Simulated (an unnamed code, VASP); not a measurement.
# Cross-check of MgSe (MgSe (001), 5 units) between VASP and the unnamed code, part 2 of 2

One calculation is typed for both programs; each brings its own data sets and cutoff. How far apart do they land? The structure shown is the end of the VASP relaxation below.

VASP 6.6.1 and the unnamed code.

So far: The starting structure; VASP: relaxation, PBE; the unnamed code: single point, PBE; Comparison.

## (5) VASP: band structure, PBE

Level of this step: PBE; plane waves and PAW (Mg, Se) (VASP).

The same path points are solved in both programs, so levels can be compared one by one.

Input file INCAR:

```
SYSTEM = MgSe
PREC = Normal
ENCUT = 300
EDIFF = 1E-06
NELM = 120
ISMEAR = 0
SIGMA = 0.05
LREAL = .FALSE.
ALGO = Fast
GGA = PE
NBANDS = 44
LORBIT = 11
LWAVE = .FALSE.
LCHARG = .TRUE.
IDIPOL = 3
LDIPOL = .TRUE.
DIPOL = 0.5 0.5 0.5
LVHAR = .TRUE.
LVACPOTAV = .TRUE.
LELF = .TRUE.
NEDOS = 1500
```

Input file POSCAR:

```
MgSe
1.0
    3.8608030300      0.0000000000      0.0000000000
    0.0000000000      3.8608030300      0.0000000000
    0.0000000000      0.0000000000     28.9200000000
Mg Se
5 5
Direct
    0.5000000000      0.5000000000      0.3146194104
    0.0000000000      0.0000000000      0.4016961385
    0.5000000000      0.5000000000      0.5000000000
    0.0000000000      0.0000000000      0.5983038615
    0.5000000000      0.5000000000      0.6853805896
    0.0000000000      0.0000000000      0.3055329535
    0.5000000000      0.5000000000      0.4055938949
    0.0000000000      0.0000000000      0.5000000000
    0.5000000000      0.5000000000      0.5944061051
    0.0000000000      0.0000000000      0.6944670465
```

Input file KPOINTS:

```
Automatic mesh
0
Gamma
8 8 1
0 0 0
```

Input file KPOINTS_OPT:

```
Line mode
14
Line-mode
Reciprocal
  0.50000000   0.50000000   0.00000000 M
  0.00000000   0.00000000   0.00000000 GAMMA

  0.00000000   0.00000000   0.00000000 GAMMA
  0.00000000   0.50000000   0.00000000 X

  0.00000000   0.50000000   0.00000000 X
  0.50000000   0.50000000   0.00000000 M
```

PAW data sets: Mg and Se (PBE family, release 64).

Run with:

```sh
mpirun -np 4 vasp_std
```

Numbers of over 12 decimals in the logs are rounded to 6 here.

The program printed:

```text
[banner, memory and clock lines left out]
running    4 mpi-ranks, on    1 nodes
[...]
LDA part: xc-table for (Slater+PW92), standard interpolation
 POSCAR, INCAR and KPOINTS ok, starting setup
[...]
entering main loop
       N       E                     dE             d eps       ncg     rms          rms(c)
DAV:   1     0.166860626308E+03    0.16686E+03   -0.95700E+03  1320   0.440E+02
DAV:   2    -0.159227403190E+02   -0.18278E+03   -0.17318E+03  1844   0.112E+02
DAV:   3    -0.381488473962E+02   -0.22226E+02   -0.21999E+02  1616   0.398E+01
DAV:   4    -0.386979219223E+02   -0.54907E+00   -0.54854E+00  1768   0.744E+00
[...]
RMM:  20    -0.368778196400E+02   -0.56187E-05   -0.10430E-07  1295   0.762E-04    0.358E-04
RMM:  21    -0.368778218327E+02   -0.21926E-05   -0.30618E-08  1190   0.567E-04    0.112E-04
RMM:  22    -0.368778223411E+02   -0.50847E-06   -0.10127E-08  1120   0.504E-04
|                                                                             |
[...]
1 F= -.36877822E+02 E0= -.36877822E+02  d E =-.199890E-10
 Start KPOINTS_OPT (optional k-point list driver)
k-point batch [1-15\42]
       N       E                     dE             ncg
DAV:   1    -0.596829304930E+03   -0.83926E+04     1320
DAV:   2    -0.309882832560E+04   -0.25020E+04     1776
DAV:   3    -0.340962361043E+04   -0.31080E+03     1672
DAV:   4    -0.341722484648E+04   -0.76012E+01     1664
DAV:   5    -0.341734662059E+04   -0.12177E+00     1648
DAV:   6    -0.341734938173E+04   -0.27611E-02     1688
DAV:   7    -0.341734948171E+04   -0.99982E-04     1736
DAV:   8    -0.341734948480E+04   -0.30866E-05     1448
DAV:   9    -0.341734948501E+04   -0.20490E-06     1088
[...]
k-point batch [31-42\42]
       N       E                     dE             ncg
DAV:   1     0.168708899209E+04   -0.11940E+05     1056
DAV:   2    -0.276904857568E+03   -0.19640E+04     1416
DAV:   3    -0.508469622792E+03   -0.23156E+03     1280
DAV:   4    -0.514265854799E+03   -0.57962E+01     1376
DAV:   5    -0.514357192194E+03   -0.91337E-01     1360
DAV:   6    -0.514359243610E+03   -0.20514E-02     1372
DAV:   7    -0.514359312345E+03   -0.68735E-04     1348
DAV:   8    -0.514359315456E+03   -0.31113E-05     1328
DAV:   9    -0.514359315594E+03   -0.13764E-06      924
```

Parts of OUTCAR (step 5):

```text
  Total       -1.0354664     -1.0354664      0.2164339      0.0000000     -0.0000000      0.0000000
  in kB       -3.8485134     -3.8485134      0.8044190      0.0000000     -0.0000000      0.0000000
  external PRESSURE =      -2.2975359 kB  Pullay stress =       0.0000000 kB

 POSITION                                       TOTAL-FORCE (eV/Angst)
 -----------------------------------------------------------------------------------
      1.93040      1.93040      9.09879         0.000000      0.000000     -0.011856
      0.00000      0.00000     11.61705         0.000000      0.000000     -0.006814
      1.93040      1.93040     14.46000         0.000000      0.000000     -0.000000
      0.00000      0.00000     17.30295         0.000000      0.000000      0.006814
      1.93040      1.93040     19.82121         0.000000      0.000000      0.011856
      0.00000      0.00000      8.83601         0.000000     -0.000000     -0.010289
      1.93040      1.93040     11.72978         0.000000      0.000000      0.007123
      0.00000      0.00000     14.46000         0.000000      0.000000     -0.000000
      1.93040      1.93040     17.19022         0.000000      0.000000     -0.007123
      0.00000      0.00000     20.08399         0.000000      0.000000      0.010289
 -----------------------------------------------------------------------------------
    total drift:                               -0.000000     -0.000000     -0.000000

  FREE ENERGIE OF THE ION-ELECTRON SYSTEM (eV)
  ---------------------------------------------------
  free  energy   TOTEN  =       -36.8778223411 eV

  energy  without entropy=      -36.8778223411  energy(sigma->0) =      -36.87782234

[... 1 part as in an earlier step ...]

[... 2 further parts left out ...]
[key lines of the parts left out:]
E-fermi :  -1.1423
```

## (6) the unnamed code: band structure, PBE

The same cell, functional, mesh and smearing now go to the unnamed code, which takes its cutoff from its data sets.

Input file input.yaml:

```yaml
crystal:
  lattice:
    - [3.86080303, 0.0, 0.0]
    - [0.0, 3.86080303, 0.0]
    - [0.0, 0.0, 28.92]
  atoms:
    - { symbol: Mg, position: [0.5, 0.5, 0.3146194104] }
    - { symbol: Mg, position: [0.0, 0.0, 0.4016961385] }
    - { symbol: Mg, position: [0.5, 0.5, 0.5] }
    - { symbol: Mg, position: [0.0, 0.0, 0.5983038615] }
    - { symbol: Mg, position: [0.5, 0.5, 0.6853805896] }
    - { symbol: Se, position: [0.0, 0.0, 0.3055329535] }
    - { symbol: Se, position: [0.5, 0.5, 0.4055938949] }
    - { symbol: Se, position: [0.0, 0.0, 0.5] }
    - { symbol: Se, position: [0.5, 0.5, 0.5944061051] }
    - { symbol: Se, position: [0.0, 0.0, 0.6944670465] }
hamiltonian:
  xc: pbe
  pseudopotentials: { kind: paw }
kpoints:
  mp_grid: { grid: [8, 8, 1] }
  band_path:
    path:
      - [0.5, 0.5, 0.0]
      - [0.46154, 0.46154, 0.0]
      - [0.42308, 0.42308, 0.0]
      - [0.34615, 0.34615, 0.0]
      - [0.30769, 0.30769, 0.0]
      - [0.23077, 0.23077, 0.0]
      - [0.19231, 0.19231, 0.0]
      - [0.15385, 0.15385, 0.0]
      - [0.07692, 0.07692, 0.0]
      - [0.03846, 0.03846, 0.0]
      - [0.0, 0.0, 0.0]
      - [0.0, 0.03846, 0.0]
      - [0.0, 0.07692, 0.0]
      - [0.0, 0.15385, 0.0]
      - [0.0, 0.19231, 0.0]
      - [0.0, 0.26923, 0.0]
      - [0.0, 0.30769, 0.0]
      - [0.0, 0.38462, 0.0]
      - [0.0, 0.42308, 0.0]
      - [0.0, 0.46154, 0.0]
      - [0.0, 0.5, 0.0]
      - [0.03846, 0.5, 0.0]
      - [0.11538, 0.5, 0.0]
      - [0.15385, 0.5, 0.0]
      - [0.19231, 0.5, 0.0]
      - [0.26923, 0.5, 0.0]
      - [0.30769, 0.5, 0.0]
      - [0.38462, 0.5, 0.0]
      - [0.42308, 0.5, 0.0]
      - [0.5, 0.5, 0.0]
    npoints: 1
scf:
  occupations: { method: gaussian, width: 0.05 }
  n_extra_bands: 11
efield:
  axis: 3
  dipole_correction: true
  ramp_width: 0.04
output:
  forces: true
  eigenvalues: true
  write_density: true
  write_potential: true
  elf: true
  volumetric_format: npy
```

Run with:

```sh
dft run input.yaml --threads 4 --pin off --max-ram 9216MiB --backend cpu --events-out ev --progress --plain --runs-dir out
```

The program printed:

```text
[...]
Crystal: 10 atoms, lattice volume = 431.076 Å³
Basis set: ecut = 420 eV, 8497 PW (Γ), exchange–correlation on 54×54×400 points (8 copies of the dense FFT grid, shifted against one another)
Bands: 76, of which v1, the nominal top of the filled ones, is band 65 counted from 1 (64 counted from 0)
Symmetry: 8 space group operations
k-points: 15 of 64
[...]
k-point 0: bands = [... 61 lower, 0.4343, 0.4402, 0.7658, 0.7658, 2.9479, 3.2523, 3.4394, 4.2211, ... 7 higher]
  k-point 1: bands = [... 61 lower, 0.4082, 0.4700, 0.6853, 0.7722, 3.4772, 3.8575, 3.8695, 4.5242, ... 7 higher]
  k-point 2: bands = [... 61 lower, 0.3957, 0.4032, 0.5486, 0.7596, 4.1885, 4.4450, 4.6633, 4.9828, ... 7 higher]
  k-point 14: bands = [... 61 lower, -1.1207, -1.0947, -0.3035, -0.1315, 2.6116, 3.0120, 3.2865, 4.3077, ... 7 higher]
[key lines of the parts left out:]
SCF converged after 7 iterations
Free energy (F): -36976.247922 eV
Fermi energy:    1.692848 eV
Dipole field:    D = 0.000153 V/Å  (p = 0.000364 e·Å, saw-weighted, corrected)
Work function:   Φ+ = 4.4206 eV   Φ− = 4.4251 eV
```

It took 13 s on 4 threads of Intel Xeon Platinum 8559C (Emerald Rapids), shared host; peak memory 1.5 GiB.

## (7) Side by side

The two programs side by side:

| quantity | unnamed code | VASP | difference |
| --- | --- | --- | --- |
| gap over the path points (eV) | 1.838 | 1.812 | +0.026 |

Levels at points of the path, from each program's valence-band top (eV; 4 filled, then empty):

| k (reciprocal lattice) | unnamed code | VASP |
| --- | --- | --- |
| 0.500 0.500 0.000 | -1.89 -1.87 -1.08 -0.91 1.84 2.24 2.51 | -1.90 -1.88 -1.08 -0.91 1.81 2.21 2.49 |
| 0.462 0.462 0.000 | -1.87 -1.75 -1.03 -0.92 1.93 2.29 2.56 | -1.88 -1.76 -1.04 -0.93 1.90 2.26 2.54 |
| 0.423 0.423 0.000 | -1.81 -1.53 -0.94 -0.94 2.18 2.46 2.71 | -1.82 -1.53 -0.95 -0.94 2.16 2.43 2.69 |
| 0.346 0.346 0.000 | -1.28 -1.16 -0.82 -0.75 2.95 3.19 3.45 | -1.28 -1.17 -0.83 -0.75 2.93 3.16 3.43 |
| 0.308 0.308 0.000 | -1.17 -0.95 -0.71 -0.61 3.41 3.69 3.98 | -1.17 -0.96 -0.71 -0.62 3.39 3.67 3.97 |
| 0.231 0.231 0.000 | -1.01 -0.59 -0.46 -0.35 4.28 4.39 4.70 | -1.01 -0.59 -0.46 -0.35 4.26 4.38 4.68 |
| 0.192 0.192 0.000 | -0.78 -0.61 -0.29 -0.23 4.25 4.30 4.38 | -0.78 -0.61 -0.29 -0.23 4.24 4.29 4.36 |
| 0.154 0.154 0.000 | -0.68 -0.55 -0.18 -0.13 3.75 3.94 3.99 | -0.69 -0.55 -0.18 -0.13 3.73 3.93 3.98 |
| 0.077 0.077 0.000 | -0.52 -0.23 -0.17 -0.02 2.68 3.02 3.07 | -0.53 -0.23 -0.17 -0.02 2.66 3.00 3.05 |
| 0.038 0.038 0.000 | -0.39 -0.12 -0.12 -0.05 2.32 2.63 2.77 | -0.39 -0.12 -0.12 -0.05 2.30 2.61 2.75 |

At this near-relaxed geometry the largest component of a force difference is 6 meV/Å. Among the levels compared at these points, filled levels agree within 8 meV and empty ones within 28 meV.

## (8) Results

| Property | Result |
| --- | --- |
| difference in gap on the k mesh (single point, PBE) | 0.026 eV |
| difference in gap over the path points (band structure, PBE) | 0.026 eV |

**Reading.** The difference in gap over the path points is 0.026 eV (band structure, PBE), within the 0.08 eV picked in this series as the mark of a large difference. Such differences can come from data sets, numerical settings and the points named under the comparisons, not from the functional's error against experiment.

[Lines on the potential files, build, host, timing and source positions are cut from VASP's logs without a mark.]

[Logs are printed without paths, hosts, clocks, repeated set-up lines and the standing remarks that a program may print on its own settings, such as how far it seeks lower states.]

[Hosts, paths, dates, database ids (printed as entryN), source tags and the programs' standing remarks are cut or masked in the printed files.]
